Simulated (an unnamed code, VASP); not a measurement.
# Al3GaN4: VASP beside the unnamed code, part 3 of 3

Aim: how closely do two programs agree when they are given the same cell, functional and k mesh? The cell is generated by rule, not measured, and may not be a known phase. The cell is taken from a series of runs on this material, whose earlier steps may have relaxed, scaled, displaced or heated it; both programs get it as it stands.

VASP 6.6.1 and the unnamed code.

So far: Starting point; VASP: zone-centre phonons, LDA.

The structure was built from a prototype and need not be the compound's stable phase.

## Step 3: unnamed code: zone-centre phonons, LDA

Level of this step: the unnamed code beside VASP: Kohn-Sham DFT, plane waves, LDA (unnamed code).

The unnamed code runs on its PAW soft_1 files.

The same cell, functional (in two slightly different forms) and mesh now go to the unnamed code, which takes its cutoff from its data sets.

input.yaml

```yaml
crystal:
  lattice:
    - [4.3700309256, 0.0, 0.0]
    - [0.0, 4.3700309256, 0.0]
    - [0.0, 0.0, 4.3700309256]
  atoms:
    - { symbol: "N", position: [0.2551001469, 0.2448998531, 0.2448998531] }
    - { symbol: "N", position: [0.7448998531, 0.7551001469, 0.2448998531] }
    - { symbol: "N", position: [0.7448998531, 0.2448998531, 0.7551001469] }
    - { symbol: "N", position: [0.2551001469, 0.7551001469, 0.7551001469] }
    - { symbol: Al, position: [0.0, 0.0, 0.0] }
    - { symbol: Al, position: [0.5, 0.5, 0.0] }
    - { symbol: Al, position: [0.5, 0.0, 0.5] }
    - { symbol: Ga, position: [0.0, 0.5, 0.5] }
kpoints:
  mp_grid: { grid: [6, 6, 6] }
hamiltonian:
  xc: lda
  pseudopotentials: { kind: paw, paw: { folder: soft_1 }, xc_functional: pbe }
scf:
  occupations: { method: fixed }
output:
  eigenvalues: true
phonons:
  method: dfpt
  dielectric: true
  rigid_motions: translations
```

Launch:

```sh
$ dft run input.yaml --threads 4 --pin off --max-ram 16384MiB --backend cpu --events-out ev --progress --plain --runs-dir out
```

Numbers of over 12 decimals in the logs are rounded to 6 here.

The program printed:

```text
Engine: dft, aarch64-unknown-linux-gnu
Pseudopotentials: kind: paw
Pseudopotential: N, paw, valence charge 5, recommended cutoff 420 eV (normal), soft_1/N.paw
Pseudopotential: Al, paw, valence charge 3, recommended cutoff 420 eV (normal), soft_1/Al.paw
Pseudopotential: Ga, paw, valence charge 13, recommended cutoff 420 eV (normal), soft_1/Ga.paw
Functional definition: SPW92
  exchange = slater_x
  correlation = pw_c
Crystal: 8 atoms, lattice volume = 83.455 Å³
Basis set: ecut = 420 eV, 1647 PW (Γ), exchange–correlation on 60×60×60 points (8 copies of the dense FFT grid, shifted against one another)
Bands: 29, of which v1, the nominal top of the filled ones, is band 21 counted from 1 (20 counted from 0)
Symmetry: 24 space group operations
k-points: 112 of 216 (irreducible under 1 space group operation, time reversal used)
Non-local potential: N, projectors of the file, l = 0: 2, l = 1: 2, l = 2: 1
Non-local potential: Al, projectors of the file, l = 0: 2, l = 1: 2, l = 2: 1
Non-local potential: Ga, projectors of the file, l = 0: 2, l = 1: 2, l = 2: 3, l = 3: 1
PAW form: soft (Blöchl's): semilocal exchange-correlation on the pseudo side does not see the compensation charge
PAW frozen core: N, regenerated for the run's functional, and the local potential with it (the file was generated under x = pbe(κ = 0.804, μ = 0.219515), c = pbe(β = 0.066725))
PAW frozen core: Al, regenerated for the run's functional, and the local potential with it (the file was generated under x = pbe(κ = 0.804, μ = 0.219515), c = pbe(β = 0.066725))
PAW frozen core: Ga, regenerated for the run's functional, and the local potential with it (the file was generated under x = pbe(κ = 0.804, μ = 0.219515), c = pbe(β = 0.066725))
PAW one-centre angular grid: N, 110 points (default); XC on 64 Gauss nodes
PAW one-centre angular grid: Al, 110 points (default); XC on 64 Gauss nodes
PAW one-centre angular grid: Ga, 590 points (default); XC on 64 Gauss nodes
Initial density: superposition of atomic densities (chi_scale 0.1, normalization cell, long waves kept (reshape's long-wave potential 0.05 eV rms))
Initial wavefunctions: pseudopotential atomic-orbital guess
Functional: x = slater, c = lda
SCF iter   1: F=—  HF=-6756.592230 eV  |F-HF|=—  |Δ(HF+E_count)|=         —  Δρ=1.31e-1  dr2=1.53e1  ethr=3.10e-3  ⟨swp⟩=4.9  Hψ=12341  notcnv=0  defer=527
preconditioner: auto → Resta (q_TF=auto, 2.433 Å⁻¹)  ε∞=3.7  [insulator: Δε(μ)=4.894 eV  Ē_g=16.041 eV  n_scr=18 (ndim 8)  ℏωp=26.3 eV  f_vac=0.000  ε∞_Penn≈3.7]
SCF iter   2: F=—  HF=-6751.959393 eV  |F-HF|=—  |Δ(HF+E_count)|=    4.63e0  Δρ=4.68e-2  dr2=1.06e0  ethr=3.10e-3  ⟨swp⟩=3.0  Hψ=7369  notcnv=0  defer=505
SCF iter   3: F=—  HF=-6751.610580 eV  |F-HF|=—  |Δ(HF+E_count)|=   3.49e-1  Δρ=2.16e-2  dr2=2.64e-1  ethr=2.51e-3  ⟨swp⟩=2.0  Hψ=3243  notcnv=0  defer=609
SCF iter   4: F=—  HF=-6751.519031 eV  |F-HF|=—  |Δ(HF+E_count)|=   9.15e-2  Δρ=2.04e-3  dr2=1.81e-3  ethr=6.29e-4  ⟨swp⟩=3.0  Hψ=5408  notcnv=0  defer=629
SCF iter   5: F=—  HF=-6751.520815 eV  |F-HF|=—  |Δ(HF+E_count)|=   1.78e-3  Δρ=1.86e-3  dr2=1.52e-3  ethr=4.31e-6  ⟨swp⟩=2.0  Hψ=5445  notcnv=0  defer=635
SCF iter   6: F=—  HF=-6751.519547 eV  |F-HF|=—  |Δ(HF+E_count)|=   1.27e-3  Δρ=1.77e-4  dr2=1.70e-5  ethr=3.63e-6  ⟨swp⟩=2.0  Hψ=5414  notcnv=0  defer=653
SCF iter   7: F=—  HF=-6751.519558 eV  |F-HF|=—  |Δ(HF+E_count)|=   1.11e-5  Δρ=4.91e-5  dr2=1.11e-6  ethr=4.05e-8  ⟨swp⟩=2.3  Hψ=4741  notcnv=0  defer=412
SCF iter   8: F=—  HF=-6751.519559 eV  |F-HF|=—  |Δ(HF+E_count)|=   4.64e-7  Δρ=1.19e-5  dr2=1.10e-7  ethr=2.65e-9  ⟨swp⟩=2.0  Hψ=5396  notcnv=0  defer=412
SCF iter   9: F=—  HF=-6751.519559 eV  |F-HF|=—  |Δ(HF+E_count)|=   1.54e-8  Δρ=1.68e-6  dr2=1.26e-9  ethr=2.61e-10  ⟨swp⟩=2.0  Hψ=4928  notcnv=0  defer=412
SCF iter  10: F=-6751.519559 eV  HF=-6751.519559 eV  |F-HF|=2.73e-12  |Δ(HF+E_count)|=  4.78e-10  Δρ=1.91e-7  dr2=2.16e-11  ethr=1.00e-12  ⟨swp⟩=13.1  Hψ=19427  notcnv=0
SCF 1 converged in 10 iterations: F = -6751.519559 eV  dr2 = 2.16e-11
  greatest PAW one-centre occupation: 0.996 electrons in one spin orbital (limit 2), on the Ga atom at site 7 (counted from 0), in its partial waves of l = 2
DFPT response loops at Γ: preconditioner auto → none (the input reference at scf.mixing.eps_inf says where Resta's filter doesn't serve); β = 0.50; Broyden in place of MSR1
── the response to a field inside a basis, on 6×6×6 k-points: an SCF that follows is theirs, and a resumed run solves both again ──
Bands: 22, of which v1, the nominal top of the filled ones, is band 21 counted from 1 (20 counted from 0)
k-points: 10 of 216 (time reversal used)
Initial density: handed on by an earlier stage of this run
Initial wavefunctions: pseudopotential atomic-orbital guess (no wavefunctions were taken with the density)
Eigensolver: Dense (10 Hₖ)
SCF iter   1: F=—  HF=-6751.505775 eV  |F-HF|=—  |Δ(HF+E_count)|=         —  Δρ=2.68e-4  dr2=1.43e-5  ethr=1.00e-1
preconditioner: auto → Resta (q_TF=auto, 2.433 Å⁻¹)  ε∞=5.2  [insulator: Δε(μ)=3.775 eV  Ē_g=12.812 eV  n_scr=18 (ndim 8)  ℏωp=26.3 eV  f_vac=0.000  ε∞_Penn≈5.2]
SCF iter   2: F=—  HF=-6751.505773 eV  |F-HF|=—  |Δ(HF+E_count)|=   2.12e-6  Δρ=1.48e-4  dr2=5.76e-6  ethr=3.39e-8
SCF iter   3: F=—  HF=-6751.505772 eV  |F-HF|=—  |Δ(HF+E_count)|=   6.31e-7  Δρ=2.81e-5  dr2=2.55e-7  ethr=1.37e-8
SCF iter   4: F=-6751.505772 eV  HF=-6751.505772 eV  |F-HF|=7.12e-9  |Δ(HF+E_count)|=   4.91e-7  Δρ=5.38e-6  dr2=1.75e-8  ethr=6.06e-10
SCF 1 converged in 4 iterations: F = -6751.505772 eV  dr2 = 1.75e-8
DFPT response loops at Γ: mixed as the last ones told, above
SCF converged after 10 iterations
Free energy (F): -6751.519559 eV
Harris-Foulkes:  -6751.519559 eV  (|F-HF|=2.73e-12)
Internal energy: -6751.519559 eV  (E = F + TS)
E sigma→0 (E₀):  -6751.519559 eV
Fermi energy:    7.593631 eV
--- Per-component energies (eV) ---
  E_band       = 23.667200
  E_kinetic    = 712.135112
  E_local      = -2478.928985  (includes V_loc(G=0)·N_el)
  E_nonlocal   = 88.654276
  E_hartree    = 1335.342196
  E_xc         = -416.202934
  E_vxc        = -451.908447  (∫ρ·V_xc dr)
  E_paw        = -3733.490034  (= ΣΔE_a)
  E_vpaw       = -516.972049  (= ΣTr[D̂ρ^β])
  E_aug_tail   = 0.002926  (compensation charges beyond the density's cutoff)
  E_ewald      = -2261.247923
  E_core_change = 2.215807  (= ΣΔE_core)
  E_smearing   = -0.000000  (= −TS)
  E_closure    = 0.000000  (closes the sum)
  Σ components = -6751.519559   (vs F -6751.519559, Δ=0.00e0)
--- Band table (eV; the first three rows and the last of 112) ---
  k-point 0: bands = [... 17 lower, 5.5829, 7.5936, 7.5936, 7.5936, 10.9726, 10.9726, 10.9726, 11.3103, ... 4 higher]
  k-point 1: bands = [... 17 lower, 5.6791, 7.0054, 7.4445, 7.4445, 11.3138, 11.5768, 11.5768, 11.9838, ... 4 higher]
  k-point 2: bands = [... 17 lower, 5.9959, 5.9959, 7.0402, 7.0402, 12.3100, 12.8974, 12.8974, 13.0697, ... 4 higher]
  k-point 111: bands = [... 17 lower, 6.9975, 7.2038, 7.2038, 7.2038, 13.2461, 14.7104, 14.7104, 14.7104, ... 4 higher]
--- Phonons (Γ-DFPT): 4 representative perturbations + reference, on 112 of 216 k-points (Σ response iterations 13) ---
  k mesh reduced under 1 symmetry operation, with k and −k counted as one. Each operation leaves every solved perturbation unchanged. A smaller set is not considered because the run solves the response to a homogeneous field
  ASR residual: 1.215e-4 → 0.000e0 eV/Å²; symmetrization residual: 2.132e-6 eV/Å²
  ASR residual per site (eV/Å²): 7.56e-5 7.56e-5 7.56e-5 7.56e-5 2.24e-5 2.24e-5 2.24e-5 1.21e-4
  Γ frequencies (cm⁻¹): 0.00 0.00 0.00 248.41 248.41 248.41 334.69 334.69 334.69 528.31 528.31 528.31 623.25 623.25 623.25 672.46 672.46 672.46 674.57 674.57 674.57 701.91 717.20 717.20
  ε∞ (high-frequency dielectric tensor):
        4.802012     0.000000     0.000000
        0.000000     4.802012    -0.000000
        0.000000    -0.000000     4.802012
  ε⁰ (static dielectric tensor: ions relaxed, cell fixed):
        8.704008     0.000000     0.000000
        0.000000     8.704008    -0.000000
        0.000000    -0.000000     8.704008
  ε⁰ − ε∞ (ionic part):
        3.901996     0.000000     0.000000
        0.000000     3.901996    -0.000000
        0.000000    -0.000000     3.901996
  softest optical mode at Γ: 248.41 cm⁻¹; the repairs (sum rule, projections) moved no ω² at Γ by more than (1.58 cm⁻¹)²
  Born effective charges Z* (e; rows j = field, columns β = displacement):
    site 0:
        -2.55019    0.06183    0.06183
         0.06183   -2.55019   -0.06183
         0.06183   -0.06183   -2.55019
    site 1:
        -2.55019    0.06183   -0.06183
         0.06183   -2.55019    0.06183
        -0.06183    0.06183   -2.55019
    site 2:
        -2.55019   -0.06183    0.06183
        -0.06183   -2.55019    0.06183
         0.06183    0.06183   -2.55019
    site 3:
        -2.55019   -0.06183   -0.06183
        -0.06183   -2.55019   -0.06183
        -0.06183   -0.06183   -2.55019
    site 4:
         2.42500   -0.00000    0.00000
        -0.00000    2.63936   -0.00000
         0.00000   -0.00000    2.63936
    site 5:
[...]
site 6:
[...]
site 7:
[...]
Z* charge neutrality: 5.268e-4 e pre-enforcement
  solved inside a basis spanned on kpoints, on 6×6×6 k-points, its susceptibility summed on 10×10×10: ε∞ is read to err by 1.4e-2, Z* by 1.4e-2 e (field_mesh: kpoints solves on kpoints); Z* is corrected for what the basis lacks
  optical modes at Γ without the LO–TO term, one row a degenerate level:
      ω (cm⁻¹)  modes    IR ((D/Å)²/amu)
[...]
optical modes at Γ + LO–TO along q̂ = [1.0000, 0.0000, 0.0000]:
      ω (cm⁻¹)  modes    IR ((D/Å)²/amu)
[...]
optical modes at Γ + LO–TO along q̂ = [0.0000, 1.0000, 0.0000]:
      ω (cm⁻¹)  modes    IR ((D/Å)²/amu)
[...]
optical modes at Γ + LO–TO along q̂ = [0.0000, 0.0000, 1.0000]:
      ω (cm⁻¹)  modes    IR ((D/Å)²/amu)
[...]
532.48      1             0.2413
        623.25      2            54.5561
        645.15      1             0.6248
        672.46      3             0.0000
        674.57      2            63.3027
        701.91      1             0.0000
        717.20      2             0.0000
        867.07      1            60.9888
```

Run time: 64 s. Hardware: 4 threads of Arm Neoverse V1, shared host; peak memory 1.3 GiB.

The column dr2 measures how far the density is from self-consistency, as an energy; F and HF (Harris–Foulkes) agree once it is small.

## Step 4: Comparison

Known differences besides the potentials themselves: the two LDA forms differ slightly; fixed occupations in the unnamed code, narrow Gaussian smearing in VASP; VASP's response is taken on the typed mesh, the unnamed code refines its own for the field response alone; the cutoff is 420 eV in the unnamed code and 600 eV in VASP; VASP's log shows a relativistic correction to its local exchange, the unnamed code's none. Total energies have different zeros and are not compared.

Both answers:

```
                                     quantity  unnamed  VASP  difference
                                        ε∞ xx    4.80   4.79     +0.30 %
                                        ε∞ yy    4.80   4.79     +0.30 %
                                        ε∞ zz    4.80   4.79     +0.30 %
 Born charge of N1 (mean of the diagonal) (e)   -2.55  -2.54       -0.01
Born charge of Al5 (mean of the diagonal) (e)    2.57   2.55       +0.02
Born charge of Ga8 (mean of the diagonal) (e)    2.50   2.50        0.00
                   optical mode 1 to 3 (cm⁻¹)   248.4  248.1     +0.11 %
                   optical mode 4 to 6 (cm⁻¹)   334.7  334.6     +0.02 %
                   optical mode 7 to 9 (cm⁻¹)   528.3  530.5     -0.42 %
                 optical mode 10 to 12 (cm⁻¹)   623.2  628.7     -0.86 %
                 optical mode 13 to 15 (cm⁻¹)   672.5  679.1     -0.98 %
                 optical mode 16 to 18 (cm⁻¹)   674.6  680.6     -0.88 %
                       optical mode 19 (cm⁻¹)   701.9  706.0     -0.57 %
                 optical mode 20 to 21 (cm⁻¹)   717.2  720.4     -0.45 %
```

Modes are paired by rising frequency, not by their patterns, so a pair may set unlike modes beside each other; they are those without the splitting of longitudinal modes.

## Step 5: Outcome

```yaml
r_m_s_difference_of_the_optical_zone_centre_modes_each_program_s_sorted_by_frequency_zone_centre_phonons_lda: 4.3 cm⁻¹
difference_in_optical_mode_13_to_15_zone_centre_phonons_lda: -1.0 %
```

What this shows: The r.m.s. difference of the optical zone-centre modes, each program's sorted by frequency is 4.3 cm⁻¹ (zone-centre phonons, LDA). Among the rows given in per cent, the largest difference of the zone-centre phonons, LDA pair is in optical mode 13 to 15, -1.0 %. Such differences can come from data sets, numerical settings and the points named under the comparisons, not from the functional's error against experiment.

[Lines on the potential files, build, host, timing and source positions are cut from VASP's logs without a mark.]

[Logs are printed without paths, hosts, clocks, repeated set-up lines and the standing remarks that a program may print on its own settings, such as how far it seeks lower states.]

[Hosts, paths, dates, database ids (printed as entryN), source tags and the programs' standing remarks are cut or masked in the printed files.]

[VASP runs that did not converge can be left out without a line of their own.]
